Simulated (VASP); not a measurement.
VASP runs on MnAs (space group P6_3/mmc) share one base input (LDA (Ceperley-Alder, Perdew-Zunger), plane waves, VASP's LDA PAW potentials (set 64)) and change the settings named in each case.

**KPOINTS**
```
Automatic mesh
0
Gamma
4 4 2
0 0 0
```

File POSCAR:
```
MnAs
1
    3.4868740000     0.0000000000     0.0000000000
   -1.7434370000     3.0197210000     0.0000000000
    0.0000000000     0.0000000000    11.7634110000
Mn As
4 4
Direct
  0.3333330000   0.6666670000   0.1250000000
  0.6666670000   0.3333330000   0.6250000000
  0.6666670000   0.3333330000   0.8750000000
  0.3333330000   0.6666670000   0.3750000000
  0.0000000000   0.0000000000   0.0000000000
  0.0000000000   0.0000000000   0.5000000000
  0.3333330000   0.6666670000   0.7500000000
  0.6666670000   0.3333330000   0.2500000000
```

**INCAR**
```
ALGO = Normal
EDIFF = 1E-6
ENCUT = 300
ISIF = 2
ISMEAR = -1
ISPIN = 2
LASPH = T
LCHARG = F
LMAXMIX = 4
LORBIT = 11
LREAL = F
LWAVE = F
MAGMOM = 4*4.0 4*0.0
NELM = 100
PREC = Accurate
SIGMA = 0.1
SYSTEM = MnAs
```

POTCAR, in this order: Mn_pv As (LDA.64 set). Program: vasp_std.

```json
[
 {"change": "base run", "E(σ→0) (eV/atom)": "-7.7210", "pressure (GPa)": "-8.59", "largest force (eV/Å)": "0.149", "−TS (eV)": "-0.2512"},
 {"change": "NEDOS = 601, KPOINTS 6×6×3 Γ-centred mesh", "E(σ→0) (eV/atom)": "-7.7270", "pressure (GPa)": "-8.58", "largest force (eV/Å)": "0.041", "−TS (eV)": "-0.2236"},
 {"change": "NEDOS = 601, KPOINTS 6×6×3 Γ-centred mesh", "E(σ→0) (eV/atom)": "-7.7270", "pressure (GPa)": "-8.58", "largest force (eV/Å)": "0.041", "−TS (eV)": "-0.2236"},
 {"change": "NEDOS = 601", "E(σ→0) (eV/atom)": "-7.7210", "pressure (GPa)": "-8.59", "largest force (eV/Å)": "0.149", "−TS (eV)": "-0.2512"}
]
```
 Energies of different potentials or functionals have different zeros. At this cut-off the stress carries a Pulay error, which pulls relaxed volumes low. The moments were started parallel, and other spin orders were not tried in this run.

The structure was generated: MnAs was put into an ordered model structure, which need not be its known phase. The cell was not relaxed at this level, forces remain on its atoms, and it may have been scaled.
